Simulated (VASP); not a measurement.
# HfZrSe2S2 in VASP: single point with PBE

Aim: the single point of HfZrSe2S2 with PBE.

Everything below comes from runs of VASP 6.6.1. Logs are shortened: lines on timing, memory, paths and dates and some standing lists are left out, and cuts for length are marked.

## Step 1: The cell of the first run

The cell holds a slab with vacuum, 6 atoms: a = 3.691 Å, b = 3.691 Å, c = 41.400 Å, α = 90.00°, β = 90.00°, γ = 120.00°.

## Step 2: Single point, PBE

INCAR reads:

```
SYSTEM = HfZrSe2S2
  PREC = Accurate
  ENCUT = 520
  EDIFF = 1E-6
  ISMEAR = 0
  SIGMA = 0.01
  LREAL = .False.
  LASPH = .True.
  NELM = 60
  ALGO = Normal
  ISIF = 2
  LWAVE = .False.
  LCHARG = .True.
  LDIPOL = .True.
  IDIPOL = 3
  DIPOL = 0.5 0.5 0.501
  GGA = PE
  LELF = .True.
  LVHAR = .True.
  LVACPOTAV = .True.
  NBANDS = 32
  LUSENCCL = .False.
```

KPOINTS reads:

```
Automatic mesh
0
Gamma
  6 6 1
  0 0 0
```

POSCAR reads:

```
HfZrSe2S2
1.0
    3.6908232535      0.0000000000      0.0000000000
   -1.8454116267      3.1963466984      0.0000000000
    0.0000000000      0.0000000000     41.4000000000
Zr S Se Hf
1 2 2 1
Direct
    0.0000000000      0.0000000000      0.4299006118
    0.3333333333      0.6666666667      0.4637575307
    0.6666666667      0.3333333333      0.6099165676
    0.6666666667      0.3333333333      0.3900834324
    0.0000000000      0.0000000000      0.5370576563
    0.3333333333      0.6666666667      0.5762643919
```

Potentials or basis: VASP PAW PBE potentials, release 64 (Zr_sv, S, Se, Hf_pv).

Launch:

```console
$ cat potpaw_PBE.64/Zr_sv/POTCAR potpaw_PBE.64/S/POTCAR potpaw_PBE.64/Se/POTCAR potpaw_PBE.64/Hf_pv/POTCAR > POTCAR
$ mpirun -np 1 vasp_std > vasp.out
```

OUTCAR:

```text
SYSTEM = HfZrSe2S2
   PREC = Accurate
   ENCUT = 520
   EDIFF = 1E-6
   ISMEAR = 0
   LREAL = .False.
   LASPH = .True.
   NELM = 60
   ISIF = 2
   GGA = PE

 ion  position               nearest neighbor table
   1  0.000  0.000  0.430-   2 2.55   2 2.55   2 2.55   4 2.69   4 2.69   4 2.69
   2  0.333  0.667  0.464-   1 2.55   1 2.55   1 2.55
   3  0.667  0.333  0.610-   6 2.55   6 2.55   6 2.55
   4  0.667  0.333  0.390-   1 2.69   1 2.69   1 2.69
   5  0.000  0.000  0.537-   6 2.68   6 2.68   6 2.68
   6  0.333  0.667  0.576-   3 2.55   3 2.55   3 2.55   5 2.68   5 2.68   5 2.68

  LATTYP: Found a hexagonal cell.
 ALAT       =     3.6908232535
 C/A-ratio  =    11.2170096362

  Lattice vectors:

 A1 = (   3.6908232535,   0.0000000000,   0.0000000000)
 A2 = (  -1.8454116267,   3.1963466984,   0.0000000000)
 A3 = (   0.0000000000,   0.0000000000,  41.4000000000)

Analysis of symmetry for initial positions (statically):
=====================================================================
 Subroutine PRICEL returns:
 Original cell was already a primitive cell.

 Routine SETGRP: Setting up the symmetry group for a
 hexagonal supercell.

 Subroutine GETGRP returns: Found  6 space group operations
 (whereof  6 operations were pure point group operations)
 out of a pool of 24 trial point group operations.

The static configuration has the point symmetry C_3v.

Analysis of symmetry for dynamics (positions and initial velocities):
=====================================================================
 Subroutine PRICEL returns:
 Original cell was already a primitive cell.

 Routine SETGRP: Setting up the symmetry group for a
 hexagonal supercell.

 Subroutine GETGRP returns: Found  6 space group operations
 (whereof  6 operations were pure point group operations)
 out of a pool of 24 trial point group operations.

The dynamic configuration has the point symmetry C_3v.

 Subroutine INISYM returns: Found  6 space group operations
 (whereof  6 operations are pure point group operations),
 and found     1 'primitive' translations

----------------------------------------------------------------------------------------

                                     Primitive cell

  volume of cell :     488.4020

  direct lattice vectors                    reciprocal lattice vectors
     3.690823254  0.000000000  0.000000000     0.270942262  0.156428588 -0.000000000
    -1.845411627  3.196346698  0.000000000     0.000000000  0.312857176  0.000000000
     0.000000000  0.000000000 41.400000000     0.000000000 -0.000000000  0.024154589

  length of vectors
     3.690823254  3.690823253 41.400000000     0.312857176  0.312857176  0.024154589

  position of ions in fractional coordinates (direct lattice)
     0.000000000  0.000000000  0.429900612
     0.333333333  0.666666667  0.463757531
     0.666666667  0.333333333  0.609916568
     0.666666667  0.333333333  0.390083432
     0.000000000  0.000000000  0.537057656
     0.333333333  0.666666667  0.576264392

  ion indices of the primitive-cell ions
   primitive index   ion index
                 1           1
                 2           2
                 3           3
                 4           4
                 5           5
                 6           6

----------------------------------------------------------------------------------------

 KPOINTS: Automatic mesh

Automatic generation of k-mesh.
 Grid dimensions read from file:
 generate k-points for:    6    6    1

 Generating k-lattice:

  Cartesian coordinates                     Fractional coordinates (reciprocal lattice)
     0.045157044  0.026071431 -0.000000000     0.166666667  0.000000000  0.000000000
     0.000000000  0.052142863  0.000000000     0.000000000  0.166666667  0.000000000
     0.000000000 -0.000000000  0.024154589     0.000000000  0.000000000  1.000000000

  Length of vectors
     0.052142863  0.052142863  0.024154589

  Shift w.r.t. Gamma in fractional coordinates (k-lattice)
     0.000000000  0.000000000  0.000000000

 Subroutine IBZKPT returns following result:
 ===========================================

 Found      7 irreducible k-points:

 Following reciprocal coordinates:
            Coordinates               Weight
  0.000000  0.000000  0.000000      1.000000
  0.166667  0.000000  0.000000      6.000000
  0.333333  0.000000  0.000000      6.000000
  0.500000  0.000000  0.000000      3.000000
  0.166667  0.166667  0.000000      6.000000
  0.333333  0.166667  0.000000     12.000000
  0.333333  0.333333  0.000000      2.000000
   k-points           NKPTS =      7   k-points in BZ     NKDIM =      7   number of bands    NBANDS=     32
   number of dos      NEDOS =    301   number of ions     NIONS =      6
   total plane-waves  NPLWV = 250880
   dimension x,y,z NGX =    28 NGY =   28 NGZ =  320
   dimension x,y,z NGXF=    56 NGYF=   56 NGZF=  640
   ions per type =               1   2   2   1
   NGX,Y,Z   is equivalent  to a cutoff of  12.61, 12.61, 12.85 a.u.
   NGXF,Y,Z  is equivalent  to a cutoff of  25.22, 25.22, 25.70 a.u.
 SYSTEM =  HfZrSe2S2
   PREC   = accura    normal or accurate (medium, high low for compatibility)
   ISTART =      0    job   : 0-new  1-cont  2-samecut
   ICHARG =      2    charge: 1-file 2-atom 10-const
   ISPIN  =      1    spin polarized calculation?
   LNONCOLLINEAR =      F non collinear calculations
   LSORBIT =      F    spin-orbit coupling
   LASPH  =      T    aspherical Exc in radial PAW
   ENCUT  =  520.0 eV  38.22 Ry    6.18 a.u.   6.86  6.86 76.98*2*pi/ulx,y,z
   NELM   =     60;   NELMIN=  2; NELMDL= -5     # of ELM steps
   EDIFF  = 0.1E-05   stopping-criterion for ELM
   LREAL  =      F    real-space projection
   EDIFFG = 0.1E-04   stopping-criterion for IOM
   NSW    =      0    number of steps for IOM
   IBRION =     -1    ionic relax: 0-MD 1-quasi-New 2-CG
   NFREE  =      0    steps in history (QN), initial steepest desc. (CG)
   ISIF   =      2    stress and relaxation
   ISYM   =      2    0-nonsym 1-usesym 2-fastsym
   POTIM  = 0.5000    time-step for ionic-motion
   TEBEG  =    0.0;   TEEND  =   0.0 temperature during run
   PSTRESS=    0.0 pullay stress
   NELECT =      46.0000    total number of electrons
   NUPDOWN=      -1.0000    fix difference up-down
   EMIN   =  10.00;   EMAX   =-10.00  energy-range for DOS
   EFERMI =   0.00;   METHOD = LEGACY
   ISMEAR =     0;   SIGMA  =   0.01  broadening in eV -4-tet -1-fermi 0-gaus
   EFERMI_NEDOS =   21; number of points for ismear=-14 and -15
   IALGO  =     38    algorithm
   IMIX   =      4    mixing-type and parameters
     AMIX     =   0.40;   BMIX     =  1.00
     AMIX_MAG =   1.60;   BMIX_MAG =  1.00
  volume/ion in A,a.u.               =      81.40       549.32
  Fermi-wavevector in a.u.,A,eV,Ry     =   0.744849  1.407561  7.548514  0.554800
  Thomas-Fermi vector in A             =   1.840298
   LORBIT       =      0    0 simple, 1 ext, 2 COOP (PROOUT), +10 PAW based schemes
   GGA     = PE    functional components
   LHFCALC =     F    Hartree Fock is set to
   AEXX    =    0.0000 exact exchange contribution
   IVDW    =     0    specifies the selected vdW correction
   LEPSILON=     F    determine dielectric tensor
   LRPA    =     F    only Hartree local field effects (RPA)
 non-spin polarized calculation
 Gauss-broadening in eV      SIGMA  =   0.01
  energy-cutoff  :      520.00
  volume of cell :      488.40
 maximum number of plane-waves:     13222
 NGX is ok and might be reduce to    28
   NGX = 13   NGY = 13   NGZ =153

 dipolmoment           0.000000      0.000000      0.009500 electrons x Angstroem

 number of electron      46.0000000 magnetization

 dipolmoment           0.000000      0.000000     -0.008473 electrons x Angstroem

 Free energy of the ion-electron system (eV)
  ---------------------------------------------------
  ext. energy  EPLUGINS =         0.00000000
  ---------------------------------------------------
  free energy    TOTEN  =       -42.37098036 eV

  energy without entropy =      -42.37098036  energy(sigma->0) =      -42.37098036

 E-fermi :  -2.8042     XC(G=0):  -3.0650

 val. band max:       -2.8586104637   @ k =   0.0000   0.0000   0.0000
 cond. band min:      -2.3653685502   @ k =   0.5000   0.0000   0.0000
 fundamental gap:      0.4932419136
 Fermi energy:        -2.8042154028

 k-point     1 :       0.0000    0.0000    0.0000
  band No.  band energies     occupation
      1     -52.1590      2.00000
      2     -34.0945      2.00000
      3     -34.0029      2.00000
      4     -34.0029      2.00000
      5     -30.2239      2.00000
      6     -30.0821      2.00000
[... 24 lines left out ...]
     31       1.8361      0.00000
     32       1.8361      0.00000

 k-point     2 :       0.1667    0.0000    0.0000
  band No.  band energies     occupation
      1     -52.1546      2.00000
      2     -34.0866      2.00000
      3     -34.0430      2.00000
      4     -34.0120      2.00000
      5     -30.2102      2.00000
      6     -30.1439      2.00000
[... 24 lines left out ...]
     31       1.4461      0.00000
     32       1.7109      0.00000

 k-point     3 :       0.3333    0.0000    0.0000
  band No.  band energies     occupation
      1     -52.1459      2.00000
      2     -34.1224      2.00000
      3     -34.0702      2.00000
      4     -34.0300      2.00000
      5     -30.2662      2.00000
      6     -30.1811      2.00000
[... 24 lines left out ...]
     31       1.9176      0.00000
     32       2.3206      0.00000

 k-point     4 :       0.5000    0.0000    0.0000
  band No.  band energies     occupation
      1     -52.1415      2.00000
      2     -34.1613      2.00000
      3     -34.0623      2.00000
      4     -34.0390      2.00000
      5     -30.3253      2.00000
      6     -30.1672      2.00000
[... 24 lines left out ...]
     31       2.4018      0.00000
     32       2.5884      0.00000

 k-point     5 :       0.1667    0.1667    0.0000
  band No.  band energies     occupation
      1     -52.1481      2.00000
      2     -34.0949      2.00000
      3     -34.0747      2.00000
      4     -34.0331      2.00000
      5     -30.2239      2.00000
      6     -30.1891      2.00000
[... 24 lines left out ...]
     31       1.5309      0.00000
     32       1.7573      0.00000

 k-point     6 :       0.3333    0.1667    0.0000
  band No.  band energies     occupation
      1     -52.1415      2.00000
      2     -34.1407      2.00000
      3     -34.0634      2.00000
      4     -34.0590      2.00000
      5     -30.2935      2.00000
      6     -30.1710      2.00000
[... 24 lines left out ...]
     31       1.9521      0.00000
     32       2.5334      0.00000

 k-point     7 :       0.3333    0.3333    0.0000
  band No.  band energies     occupation
      1     -52.1393      2.00000
      2     -34.1148      2.00000
      3     -34.1100      2.00000
      4     -34.0586      2.00000
      5     -30.2545      2.00000
      6     -30.2438      2.00000
[... 24 lines left out ...]
     31       1.7659      0.00000
     32       2.4798      0.00000

------------------------ aborting loop because EDIFF is reached ----------------------------------------

 vacuum level on the upper side and lower side of the slab       (xc-potential included)        -0.176        -0.091

  FORCE on cell =-STRESS in cart. coord.  units (eV):
  Direction    XX          YY          ZZ          XY          YZ          ZX
  --------------------------------------------------------------------------------------
  -------------------------------------------------------------------------------------
  Total        1.7241797      1.7241797      1.1906276      0.0000000      0.0000000     -0.0000000
  in kB        5.6560811      5.6560811      3.9057916      0.0000000      0.0000000     -0.0000000
  external PRESSURE =       5.0726513 kB  Pullay stress =       0.0000000 kB

 VOLUME and BASIS-vectors are now :
 -----------------------------------------------------------------------------
  energy-cutoff  :      520.00
  volume of cell :      488.40
      direct lattice vectors                 reciprocal lattice vectors
     3.690823254  0.000000000  0.000000000     0.270942262  0.156428588 -0.000000000
    -1.845411627  3.196346698  0.000000000     0.000000000  0.312857176  0.000000000
     0.000000000  0.000000000 41.400000000     0.000000000 -0.000000000  0.024154589

 POSITION                                       TOTAL-FORCE (eV/Angst)
 -----------------------------------------------------------------------------------
      0.00000      0.00000     17.79789         0.000000     -0.000000     -0.063009
     -0.00000      2.13090     19.19956        -0.000000      0.000000     -0.009375
      1.84541      1.06545     25.25055         0.000000     -0.000000      0.025686
      1.84541      1.06545     16.14945        -0.000000      0.000000     -0.115551
      0.00000      0.00000     22.23419         0.000000     -0.000000      0.082356
     -0.00000      2.13090     23.85735        -0.000000     -0.000000      0.079893
 -----------------------------------------------------------------------------------
    total drift:                               -0.000000     -0.000000      0.000241

  FREE ENERGIE OF THE ION-ELECTRON SYSTEM (eV)
  ---------------------------------------------------
  free  energy   TOTEN  =       -42.3709803600 eV

  energy  without entropy=      -42.3709803600  energy(sigma->0) =      -42.37098036

 vacuum level on the upper side and lower side of the slab         2.787         2.917
```

Wall time 59 s (1 × NVIDIA H100 80GB with 1 thread of AMD EPYC 7R13 (Zen 3), shared host); peak memory 1.6 GiB.

What came out:

| Quantity | Value |
| --- | --- |
| Free energy | -42.3710 eV |
| Largest force | 0.116 eV/Å |
| Band gap on the k mesh | 0.49 eV, indirect (least direct gap 1.22 eV) |
| Ionisation potential of the upper face | 5.65 eV |

Forces in eV/Å, atoms in the order of the input:
```
Zr   0.000  0.000 -0.063
S    0.000  0.000 -0.009
S    0.000  0.000  0.026
Se   0.000  0.000 -0.116
Se   0.000  0.000  0.082
Hf   0.000  0.000  0.080
```

Caveat: spin-orbit coupling is left out, which moves the levels of the heavy elements.
